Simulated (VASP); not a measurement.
# Al3Ir (Pm-3n) in VASP: relaxation of cell and atoms with r2SCAN

Aim: the relaxation of cell and atoms of Al3Ir with r2SCAN.

All numbers are computed with VASP 6.6.1; they aren't measurements. Logs are shortened: lines on timing, memory, paths and dates and some standing lists are left out, and cuts for length are marked.

## 1. The cell of the first run

The structure is cubic, space group Pm-3n (No. 223). The conventional cell has a = 4.994 Å, b = 4.994 Å, c = 4.994 Å, α = 90.00°, β = 90.00°, γ = 90.00°. Al (site symmetry -4m2) has 10 Al at 2.50 to 3.06 Å and 4 Ir at 2.79 Å within 3.3 Å. Ir (site symmetry m-3) has 12 Al at 2.79 Å within 3.7 Å.

## 2. Relaxation of cell and atoms, r2SCAN

The input, POSCAR:

```
Al3Ir
1.0
    4.9941851438      0.0000000000      0.0000000000
    0.0000000000      4.9941851438      0.0000000000
    0.0000000000      0.0000000000      4.9941851438
Al Ir
6 2
Direct
    0.0000000000      0.5000000000      0.2500000000
    0.0000000000      0.5000000000      0.7500000000
    0.2500000000      0.0000000000      0.5000000000
    0.7500000000      0.0000000000      0.5000000000
    0.5000000000      0.7500000000      0.0000000000
    0.5000000000      0.2500000000      0.0000000000
    0.0000000000      0.0000000000      0.0000000000
    0.5000000000      0.5000000000      0.5000000000
```

The input, INCAR.step1:

```
SYSTEM = Al3Ir
PREC = Accurate
ENCUT = 550
ISMEAR = 0
SIGMA = 0.1
LREAL = .FALSE.
LASPH = .TRUE.
NELM = 120
GGA = PE
ALGO = Normal
EDIFF = 1E-5
LWAVE = .TRUE.
LCHARG = .FALSE.
GGA_COMPAT = .FALSE.
IBRION = 2
ISIF = 3
EDIFFG = -0.005
NELMIN = 4
NSW = 100
```

The input, INCAR.step2:

```
SYSTEM = Al3Ir
PREC = Accurate
ENCUT = 550
EDIFF = 1E-7
ISMEAR = 0
SIGMA = 0.1
LREAL = .FALSE.
LASPH = .TRUE.
NELM = 120
ALGO = Normal
ISIF = 3
LWAVE = .FALSE.
LCHARG = .FALSE.
METAGGA = R2SCAN
LMIXTAU = .TRUE.
IBRION = 2
NSW = 90
EDIFFG = -0.04
ISTART = 1
GGA_COMPAT = .FALSE.
NELMIN = 4
```

The input, KPOINTS:

```
regular mesh
0
G
  4 4 4
  0 0 0
```

Potentials or basis: VASP PAW PBE potentials, release 64 (Al, Ir).

Started as:

```bash
> cat potpaw_PBE.64/Al/POTCAR potpaw_PBE.64/Ir/POTCAR > POTCAR
> cp INCAR.step1 INCAR
> mpirun -np 1 vasp_std > vasp.out
> cp INCAR.step2 INCAR
> mpirun -np 1 vasp_std > vasp.out
```

OUTCAR:

```text
SYSTEM = Al3Ir
   PREC = Accurate
   ENCUT = 550
   EDIFF = 1E-7
   ISMEAR = 0
   LREAL = .FALSE.
   LASPH = .TRUE.
   NELM = 120
   ISIF = 3
   METAGGA = R2SCAN
   IBRION = 2
   NSW = 90
   EDIFFG = -0.04
   ISTART = 1
   NELMIN = 4

 ion  position               nearest neighbor table
   1  0.000  0.500  0.250-   2 2.50   2 2.50   8 2.79   7 2.79   7 2.79   8 2.79   4 3.06   5 3.06
                             3 3.06   4 3.06   6 3.06   5 3.06   6 3.06   3 3.06
   2  0.000  0.500  0.750-   1 2.50   1 2.50   8 2.79   7 2.79   7 2.79   8 2.79   4 3.06   5 3.06
                             3 3.06   4 3.06   6 3.06   5 3.06   6 3.06   3 3.06
   3  0.250  0.000  0.500-   4 2.50   4 2.50   8 2.79   7 2.79   8 2.79   7 2.79   1 3.06   5 3.06
                             6 3.06   5 3.06   1 3.06   2 3.06   6 3.06   2 3.06
   4  0.750  0.000  0.500-   3 2.50   3 2.50   8 2.79   7 2.79   8 2.79   7 2.79   1 3.06   5 3.06
                             6 3.06   5 3.06   1 3.06   2 3.06   6 3.06   2 3.06
   5  0.500  0.750  0.000-   6 2.50   6 2.50   8 2.79   8 2.79   7 2.79   7 2.79   3 3.06   3 3.06
                             4 3.06   4 3.06   1 3.06   1 3.06   2 3.06   2 3.06
   6  0.500  0.250  0.000-   5 2.50   5 2.50   8 2.79   8 2.79   7 2.79   7 2.79   3 3.06   3 3.06
                             4 3.06   4 3.06   1 3.06   1 3.06   2 3.06   2 3.06
   7  0.000  0.000  0.000-   1 2.79   2 2.79   3 2.79   4 2.79   5 2.79   6 2.79   3 2.79   4 2.79
                             1 2.79   2 2.79   5 2.79   6 2.79
   8  0.500  0.500  0.500-   1 2.79   2 2.79   3 2.79   4 2.79   5 2.79   6 2.79   5 2.79   6 2.79
                             3 2.79   4 2.79   1 2.79   2 2.79

  LATTYP: Found a simple cubic cell.
 ALAT       =     4.9941851438

  Lattice vectors:

 A1 = (   4.9941851438,   0.0000000000,   0.0000000000)
 A2 = (   0.0000000000,   4.9941851438,   0.0000000000)
 A3 = (   0.0000000000,   0.0000000000,   4.9941851438)

Analysis of symmetry for initial positions (statically):
=====================================================================
 Subroutine PRICEL returns:
 Original cell was already a primitive cell.

 Routine SETGRP: Setting up the symmetry group for a
 simple cubic supercell.

 Subroutine GETGRP returns: Found 48 space group operations
 (whereof 24 operations were pure point group operations)
 out of a pool of 48 trial point group operations.

The static configuration has the point symmetry T_h .
 The point group associated with its full space group is O_h .

Analysis of symmetry for dynamics (positions and initial velocities):
=====================================================================
 Subroutine PRICEL returns:
 Original cell was already a primitive cell.

 Routine SETGRP: Setting up the symmetry group for a
 simple cubic supercell.

 Subroutine GETGRP returns: Found 48 space group operations
 (whereof 24 operations were pure point group operations)
 out of a pool of 48 trial point group operations.

The dynamic configuration has the point symmetry T_h .
 The point group associated with its full space group is O_h .

 Subroutine INISYM returns: Found 48 space group operations
 (whereof 24 operations are pure point group operations),
 and found     1 'primitive' translations

----------------------------------------------------------------------------------------

                                     Primitive cell

  volume of cell :     124.5644

  direct lattice vectors                    reciprocal lattice vectors
     4.994185144  0.000000000  0.000000000     0.200232865  0.000000000  0.000000000
     0.000000000  4.994185144  0.000000000     0.000000000  0.200232865  0.000000000
     0.000000000  0.000000000  4.994185144     0.000000000  0.000000000  0.200232865

  length of vectors
     4.994185144  4.994185144  4.994185144     0.200232865  0.200232865  0.200232865

  position of ions in fractional coordinates (direct lattice)
     0.000000000  0.500000000  0.250000000
     0.000000000  0.500000000  0.750000000
     0.250000000  0.000000000  0.500000000
     0.750000000  0.000000000  0.500000000
     0.500000000  0.750000000  0.000000000
     0.500000000  0.250000000  0.000000000
     0.000000000  0.000000000  0.000000000
     0.500000000  0.500000000  0.500000000

  ion indices of the primitive-cell ions
   primitive index   ion index
                 1           1
                 2           2
                 3           3
                 4           4
                 5           5
                 6           6
                 7           7
                 8           8

----------------------------------------------------------------------------------------

 KPOINTS: regular mesh

Automatic generation of k-mesh.
 Grid dimensions read from file:
 generate k-points for:    4    4    4

 Generating k-lattice:

  Cartesian coordinates                     Fractional coordinates (reciprocal lattice)
     0.050058216  0.000000000  0.000000000     0.250000000  0.000000000  0.000000000
     0.000000000  0.050058216  0.000000000     0.000000000  0.250000000  0.000000000
     0.000000000  0.000000000  0.050058216     0.000000000  0.000000000  0.250000000

  Length of vectors
     0.050058216  0.050058216  0.050058216

  Shift w.r.t. Gamma in fractional coordinates (k-lattice)
     0.000000000  0.000000000  0.000000000

 Subroutine IBZKPT returns following result:
 ===========================================

 Found     10 irreducible k-points:

 Following reciprocal coordinates:
            Coordinates               Weight
  0.000000  0.000000  0.000000      1.000000
  0.250000  0.000000  0.000000      6.000000
  0.500000  0.000000  0.000000      3.000000
  0.250000  0.250000  0.000000     12.000000
  0.500000  0.250000  0.000000     12.000000
  0.500000  0.500000  0.000000      3.000000
  0.250000  0.250000  0.250000      8.000000
  0.500000  0.250000  0.250000     12.000000
  0.500000  0.500000  0.250000      6.000000
  0.500000  0.500000  0.500000      1.000000
   k-points           NKPTS =     10   k-points in BZ     NKDIM =     10   number of bands    NBANDS=     23
   number of dos      NEDOS =    301   number of ions     NIONS =      8
   total plane-waves  NPLWV =  64000
   dimension x,y,z NGX =    40 NGY =   40 NGZ =   40
   dimension x,y,z NGXF=    80 NGYF=   80 NGZF=   80
   ions per type =               6   2
   NGX,Y,Z   is equivalent  to a cutoff of  13.32, 13.32, 13.32 a.u.
   NGXF,Y,Z  is equivalent  to a cutoff of  26.63, 26.63, 26.63 a.u.
 SYSTEM =  Al3Ir
   PREC   = accura    normal or accurate (medium, high low for compatibility)
   ISTART =      1    job   : 0-new  1-cont  2-samecut
   ICHARG =      0    charge: 1-file 2-atom 10-const
   ISPIN  =      1    spin polarized calculation?
   LNONCOLLINEAR =      F non collinear calculations
   LSORBIT =      F    spin-orbit coupling
   LASPH  =      T    aspherical Exc in radial PAW
   ENCUT  =  550.0 eV  40.42 Ry    6.36 a.u.   9.55  9.55  9.55*2*pi/ulx,y,z
   NELM   =    120;   NELMIN=  4; NELMDL=  0     # of ELM steps
   EDIFF  = 0.1E-06   stopping-criterion for ELM
   LREAL  =      F    real-space projection
   EDIFFG = -.4E-01   stopping-criterion for IOM
   NSW    =     90    number of steps for IOM
   IBRION =      2    ionic relax: 0-MD 1-quasi-New 2-CG
   NFREE  =      1    steps in history (QN), initial steepest desc. (CG)
   ISIF   =      3    stress and relaxation
   ISYM   =      2    0-nonsym 1-usesym 2-fastsym
   POTIM  = 0.5000    time-step for ionic-motion
   TEBEG  =    0.0;   TEEND  =   0.0 temperature during run
   PSTRESS=    0.0 pullay stress
   NELECT =      36.0000    total number of electrons
   NUPDOWN=      -1.0000    fix difference up-down
   EMIN   =  10.00;   EMAX   =-10.00  energy-range for DOS
   EFERMI =   0.00;   METHOD = LEGACY
   ISMEAR =     0;   SIGMA  =   0.10  broadening in eV -4-tet -1-fermi 0-gaus
   EFERMI_NEDOS =   21; number of points for ismear=-14 and -15
   IALGO  =     38    algorithm
   IMIX   =      4    mixing-type and parameters
     AMIX     =   0.40;   BMIX     =  1.00
     AMIX_MAG =   1.60;   BMIX_MAG =  1.00
  volume/ion in A,a.u.               =      15.57       105.08
  Fermi-wavevector in a.u.,A,eV,Ry     =   1.082375  2.045392 15.939706  1.171535
  Thomas-Fermi vector in A             =   2.218415
   LORBIT       =      0    0 simple, 1 ext, 2 COOP (PROOUT), +10 PAW based schemes
   METAGGA = R2SCAN    functional components
   LHFCALC =     F    Hartree Fock is set to
   AEXX    =    0.0000 exact exchange contribution
   IVDW    =     0    specifies the selected vdW correction
   LEPSILON=     F    determine dielectric tensor
   LRPA    =     F    only Hartree local field effects (RPA)
 conjugate gradient relaxation of ions
 non-spin polarized calculation
 Gauss-broadening in eV      SIGMA  =   0.10
  energy-cutoff  :      550.00
  volume of cell :      124.56
 maximum number of plane-waves:      3743
 NGX is ok and might be reduce to    40
   NGX = 19   NGY = 19   NGZ = 19

--------------------------------------- Ionic step        1  -------------------------------------------

 number of electron      36.0000000 magnetization

 Free energy of the ion-electron system (eV)
  ---------------------------------------------------
  ext. energy  EPLUGINS =         0.00000000
  ---------------------------------------------------
  free energy    TOTEN  =      -150.21047926 eV

  energy without entropy =     -150.19993661  energy(sigma->0) =     -150.20520793

------------------------ aborting loop because EDIFF is reached ----------------------------------------

  FORCE on cell =-STRESS in cart. coord.  units (eV):
  Direction    XX          YY          ZZ          XY          YZ          ZX
  --------------------------------------------------------------------------------------
  -------------------------------------------------------------------------------------
  Total       -8.9523020     -8.9523020     -8.9523020      0.0000000      0.0000000      0.0000000
  in kB     -115.1466728   -115.1466728   -115.1466728      0.0000000      0.0000000      0.0000000
  external PRESSURE =    -115.1466728 kB  Pullay stress =       0.0000000 kB
[... 27 lines left out ...]
  energy  without entropy=     -150.1999366062  energy(sigma->0) =     -150.20520793

--------------------------------------- Ionic step        2  -------------------------------------------

 number of electron      35.9999998 magnetization

 E-fermi :  11.1409     XC(G=0): -12.7922

 val. band max:       11.1066856506   @ k =   0.5000   0.0000   0.0000
 cond. band min:      11.1638426095   @ k =   0.2500   0.0000   0.0000
 fundamental gap:      0.0571569589
 Fermi energy:        11.1409182060

 k-point     1 :       0.0000    0.0000    0.0000
  band No.  band energies     occupation
      1      -2.5220      2.00000
      2       2.3913      2.00000
      3       2.3913      2.00000
      4       5.0207      2.00000
      5       5.0207      2.00000
      6       5.0207      2.00000
[... 288 lines left out ...]
  energy  without entropy=     -150.0777958068  energy(sigma->0) =     -150.08584897

--------------------------------------- Ionic step        3  -------------------------------------------

 number of electron      36.0000000 magnetization

 Free energy of the ion-electron system (eV)
  ---------------------------------------------------
  ext. energy  EPLUGINS =         0.00000000
  ---------------------------------------------------
  free energy    TOTEN  =      -150.58239319 eV

  energy without entropy =     -150.56849438  energy(sigma->0) =     -150.57544379

 E-fermi :   9.9365     XC(G=0): -12.3766

 val. band max:        9.9220011742   @ k =   0.0000   0.0000   0.0000
 cond. band min:      10.0001854951   @ k =   0.2500   0.0000   0.0000
 fundamental gap:      0.0781843209
 Fermi energy:         9.9365095257

 k-point     1 :       0.0000    0.0000    0.0000
  band No.  band energies     occupation
      1      -2.9380      2.00000
      2       1.7811      2.00000
      3       1.7811      2.00000
      4       4.2350      2.00000
      5       4.2350      2.00000
      6       4.2350      2.00000
[... 284 lines left out ...]
  FREE ENERGIE OF THE ION-ELECTRON SYSTEM (eV)
  ---------------------------------------------------
  free  energy   TOTEN  =      -150.5823931924 eV

  energy  without entropy=     -150.5684943803  energy(sigma->0) =     -150.57544379

 reached required accuracy - stopping structural energy minimisation
```

Wall time 11 min (1 thread of Oxide Virtual Turin-like, shared host); peak memory 0.24 GiB.

Results:

```
Free energy                           : -150.5824 eV
Relaxed volume                        : 14.39 Å³/atom
Relaxed cell                          : a = 4.864 Å, b = 4.864 Å, c = 4.864 Å, α = 90.00°, β = 90.00°, γ = 90.00°
Space group after relaxing (to 0.1 Å) : Pm-3n (No. 223)
Energy gained by relaxing             : 46.5 meV/atom
Ionic steps                           : 3
Pressure after relaxing               : -0.2 GPa
Band gap on the k mesh                : zero (bands 18 and 19 overlap by 0.60 eV)
```

The path:
| step | energy change (eV) | largest force (eV/Å) | pressure (GPa) | volume (Å³) |
| --- | --- | --- | --- | --- |
| 1 | 0.0000 | 0.0000 | -11.51 | 124.56 |
| 2 | 0.1166 | 0.0000 | 17.79 | 105.46 |
| 3 | -0.3719 | 0.0000 | -0.22 | 115.11 |

Final structure:
```yaml
crystal:
  lattice:
    - [4.86449, 0.00000, 0.00000]
    - [0.00000, 4.86449, 0.00000]
    - [0.00000, 0.00000, 4.86449]
  atoms:
    - { symbol: Al, position: [0.00000, 0.50000, 0.25000] }
    - { symbol: Al, position: [0.00000, 0.50000, 0.75000] }
    - { symbol: Al, position: [0.25000, 0.00000, 0.50000] }
    - { symbol: Al, position: [0.75000, 0.00000, 0.50000] }
    - { symbol: Al, position: [0.50000, 0.75000, 0.00000] }
    - { symbol: Al, position: [0.50000, 0.25000, 0.00000] }
    - { symbol: Ir, position: [0.00000, 0.00000, 0.00000] }
    - { symbol: Ir, position: [0.50000, 0.50000, 0.50000] }
```

Levels at points of the mesh, in eV from the Fermi level:
```tsv
k point	band 16	band 17	band 18	band 19	band 20	band 21
(0.00, 0.00, 0.00)	-0.01	-0.01	0.53	0.53	0.53	1.09
(0.50, 0.00, 0.00)	-1.59	-1.45	-1.45	-0.07	-0.07	2.28
(0.50, 0.50, 0.00)	-2.77	-2.41	-2.41	1.11	1.11	1.42
(0.50, 0.50, 0.50)	-2.87	-2.87	-2.87	4.37	4.37	4.37
```

Caveat: the PAW data sets were made with another functional, which shifts forces and pressure a little; spin-orbit coupling is left out, which moves the levels of the heavy elements.

The gap in the log of VASP goes by the Fermi energy; the results here count the filled bands.